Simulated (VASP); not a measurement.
Method: optB88-vdW, VASP's PBE PAW potentials (set 64) (plane waves; VASP).

VASP ran on this input.

File KPOINTS:
```
k-points along high-symmetry lines
15
Line-mode
Reciprocal
  0.000000   0.000000   0.000000 ! GAMMA
  0.500000   0.000000   0.500000 ! X

  0.500000   0.000000   0.500000 ! X
  0.625000   0.250000   0.625000 ! U

  0.375000   0.375000   0.750000 ! K
  0.000000   0.000000   0.000000 ! GAMMA

  0.000000   0.000000   0.000000 ! GAMMA
  0.500000   0.500000   0.500000 ! L

  0.500000   0.500000   0.500000 ! L
  0.500000   0.250000   0.750000 ! W

  0.500000   0.250000   0.750000 ! W
  0.500000   0.000000   0.500000 ! X
```

INCAR:
```
! general
SYSTEM   = EuS
PREC     = Accurate
ENCUT    = 520
LREAL    = .False.
LASPH    = .True.
ICHARG   = 11

! electronic loop
EDIFF    = 1E-7
NELM     = 100
ALGO     = Normal
LMAXMIX  = 6

! smearing
ISMEAR   = 0
SIGMA    = 0.05

! functional
GGA      = BO
LUSE_VDW = .True.
AGGAC    = 0.0
PARAM1   = 0.1833333333
PARAM2   = 0.22

! output
LWAVE    = .False.
LCHARG   = .False.
LORBIT   = 11
```

**POSCAR**
```
EuS
1
    0.0000000000     2.9250206277     2.9250206277
    2.9250206277     0.0000000000     2.9250206277
    2.9250206277     2.9250206277     0.0000000000
Eu S
1 1
Direct
  0.0000000000   0.0000000000   0.0000000000
  0.5000000000   0.5000000000   0.5000000000
```

POTCAR, in this order: Eu_2 S (PBE.64 set). Program: vasp_std. Read from the step before: CHGCAR.

The resulting files:

**OSZICAR**
```
       N       E                     dE             d eps       ncg     rms          rms(c)
DAV:   1     0.721599289417E+02    0.72160E+02   -0.59659E+03  2060   0.112E+03
DAV:   2     0.984798674415E+00   -0.71175E+02   -0.67134E+02  2918   0.286E+02
DAV:   3    -0.530885650589E+01   -0.62937E+01   -0.57387E+01  3227   0.631E+01
DAV:   4    -0.543314210123E+01   -0.12429E+00   -0.12397E+00  3213   0.717E+00
DAV:   5    -0.543497884812E+01   -0.18367E-02   -0.18347E-02  3166   0.840E-01
DAV:   6    -0.543500734612E+01   -0.28498E-04   -0.28460E-04  3102   0.105E-01
DAV:   7    -0.543500791537E+01   -0.56924E-06   -0.56920E-06  3201   0.135E-02
DAV:   8    -0.543500791888E+01   -0.35063E-08   -0.35120E-08  2657   0.119E-03
   1 F= -.54350079E+01 E0= -.54350079E+01  d E =-.425240E-13
```

OUTCAR:
```
 val. band max:        1.9171612777   @ k =   0.0000   0.0000   0.0000

 cond. band min:       3.9008312371   @ k =   0.5000   0.0000   0.5000



 k-point     1 :       0.0000    0.0000    0.0000
  band No.  band energies     occupation
      1     -14.1420      2.00000
      2     -14.1420      2.00000
      3     -14.1420      2.00000
      4      -9.1738      2.00000
      5       1.9172      2.00000
      6       1.9172      2.00000
      7       1.9172      2.00000
      8       5.9556      0.00000
      9       5.9562      0.00000
     10       5.9562      0.00000
     11       5.9563      0.00000

 k-point     2 :       0.0357    0.0000    0.0357
  band No.  band energies     occupation
      1     -14.1502      2.00000
      2     -14.1438      2.00000
      3     -14.1438      2.00000
      4      -9.1555      2.00000
      5       1.8017      2.00000
      6       1.9018      2.00000
      7       1.9018      2.00000
      8       5.9140      0.00000
      9       6.0155      0.00000
     10       6.0157      0.00000
     11       6.0354      0.00000

 k-point     3 :       0.0714    0.0000    0.0714
  band No.  band energies     occupation
      1     -14.1735      2.00000
      2     -14.1489      2.00000
      3     -14.1489      2.00000
      4      -9.1031      2.00000
      5       1.5073      2.00000
      6       1.8594      2.00000
      7       1.8594      2.00000
      8       5.7945      0.00000
      9       6.1886      0.00000
     10       6.1886      0.00000
     11       6.2034      0.00000

 k-point     4 :       0.1071    0.0000    0.1071
  band No.  band energies     occupation
      1     -14.2088      2.00000
      2     -14.1571      2.00000
      3     -14.1571      2.00000
      4      -9.0244      2.00000
      5       1.1333      2.00000
      6       1.7989      2.00000
      7       1.7989      2.00000
      8       5.6162      0.00000
      9       6.3767      0.00000
     10       6.4639      0.00000
...
```

The 4f electrons are frozen in the core of the lanthanide potential, so 4f levels, which can set the real gap, and their magnetism are missing. The density is held fixed in this step, so its total energy and stress have no physical meaning.

The compound is EuS in the rock salt structure. It was relaxed first, which changed the volume by -6 %.
